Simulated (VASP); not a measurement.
Calculation: PBEsol GGA, VASP's PBE PAW potentials (set 64) (plane waves; VASP).

Input for VASP

### POSCAR
```
LiAsF6
1
    2.4744170000     1.4286050000     4.3793780000
   -2.4744170000     1.4286050000     4.3793780000
    0.0000000000    -2.8572110000     4.3793780000
Li As F
1 1 6
Direct
  0.5000000000   0.5000000000   0.5000000000
  0.0000000000   0.0000000000   0.0000000000
  0.8881000000   0.6499770000   0.2292300000
  0.1119000000   0.3500230000   0.7707700000
  0.2292300000   0.8881000000   0.6499770000
  0.7707700000   0.1119000000   0.3500230000
  0.6499770000   0.2292300000   0.8881000000
  0.3500230000   0.7707700000   0.1119000000
```

**INCAR**
```
SYSTEM = LiAsF6
PREC = Accurate
ENCUT = 400
EDIFF = 1E-6
NELM = 100
ALGO = Normal
LREAL = .FALSE.
LASPH = .TRUE.
ISMEAR = 0
SIGMA = 0.01
GGA = PS
LMAXMIX = 4
LWAVE = .FALSE.
LCHARG = .FALSE.
ISIF = 2
```

KPOINTS:
```
kpoints
0
Gamma
 1 1 1
0 0 0
```

POTCAR, in this order: Li_sv As F (PBE.64 set). Program: vasp_std.

Output of the run:

File OSZICAR:
```
       N       E                     dE             d eps       ncg     rms          rms(c)
DAV:   1     0.337258690240E+03    0.33726E+03   -0.25017E+04    60   0.135E+03
DAV:   2    -0.208984605316E+02   -0.35816E+03   -0.35304E+03    74   0.345E+02
DAV:   3    -0.404850049449E+02   -0.19587E+02   -0.19535E+02    88   0.838E+01
DAV:   4    -0.407383040382E+02   -0.25330E+00   -0.25255E+00    80   0.796E+00
DAV:   5    -0.407471212209E+02   -0.88172E-02   -0.88172E-02    82   0.103E+00    0.130E+01
DAV:   6    -0.368056315375E+02    0.39415E+01   -0.11105E+01    66   0.216E+01    0.543E+00
DAV:   7    -0.366534284411E+02    0.15220E+00   -0.57171E-01    66   0.519E+00    0.270E+00
DAV:   8    -0.366290342058E+02    0.24394E-01   -0.87992E-02    66   0.248E+00    0.471E-01
DAV:   9    -0.366306867985E+02   -0.16526E-02   -0.12881E-02    82   0.723E-01    0.203E-01
DAV:  10    -0.366308792392E+02   -0.19244E-03   -0.39853E-04    82   0.166E-01    0.908E-02
DAV:  11    -0.366309723139E+02   -0.93075E-04   -0.20420E-04    60   0.958E-02    0.106E-02
DAV:  12    -0.366309729665E+02   -0.65255E-06   -0.66524E-06    88   0.194E-02
   1 F= -.36630973E+02 E0= -.36630973E+02  d E =-.621435-101
```

### OUTCAR
```
------------------------ aborting loop because EDIFF is reached ----------------------------------------
  FORCE on cell =-STRESS in cart. coord.  units (eV):
  Direction    XX          YY          ZZ          XY          YZ          ZX
  --------------------------------------------------------------------------------------
  Total       -7.5522775     -7.5522776     -5.9383194      0.0000003      0.0000005      0.0000000
  in kB     -130.2685803   -130.2685825   -102.4295568      0.0000046      0.0000078      0.0000000
  external PRESSURE =    -120.9889066 kB  Pullay stress =       0.0000000 kB
  volume of cell :       92.89
      direct lattice vectors                 reciprocal lattice vectors
     2.474417000  1.428605000  4.379378000     0.202067800  0.116663898  0.076114319
    -2.474417000  1.428605000  4.379378000    -0.202067800  0.116663898  0.076114319
     0.000000000 -2.857211000  4.379378000     0.000000000 -0.233327796  0.076114292
 POSITION                                       TOTAL-FORCE (eV/Angst)
 -----------------------------------------------------------------------------------
      0.00000     -0.00000      6.56907         0.000000      0.000000      0.000000
      0.00000      0.00000      0.00000         0.000000      0.000000      0.000000
      0.58922      1.54235      7.73971         0.405305      0.306426      0.414561
     -0.58922     -1.54235      5.39843        -0.405305     -0.306426     -0.414561
     -1.63032     -0.26090      7.73971        -0.468025      0.197791      0.414561
      1.63032      0.26090      5.39843         0.468025     -0.197791     -0.414561
      1.04110     -1.28145      7.73971         0.062721     -0.504217      0.414561
     -1.04110      1.28145      5.39843        -0.062721      0.504217     -0.414561
 -----------------------------------------------------------------------------------
    total drift:                               -0.000000      0.000000     -0.000000
  FREE ENERGIE OF THE ION-ELECTRON SYSTEM (eV)
  ---------------------------------------------------
  free  energy   TOTEN  =       -36.6309729665 eV

  energy  without entropy=      -36.6309729665  energy(sigma->0) =      -36.63097297
```
(Selected blocks of OUTCAR.)

At this cut-off the stress carries a Pulay error, which pulls relaxed volumes low.

The structure comes from a computed database's LiAsF6 entry (R-3); how it stands against other phases isn't given here. The cell was not relaxed at this level. The k-mesh is coarse (spacing up to 1.54 per Å, 2π included), so the numbers may not be converged in it. The run is one of a series of settings (KPOINTS 1×1×1 Γ-centred mesh against the base run), some of them coarse on purpose.
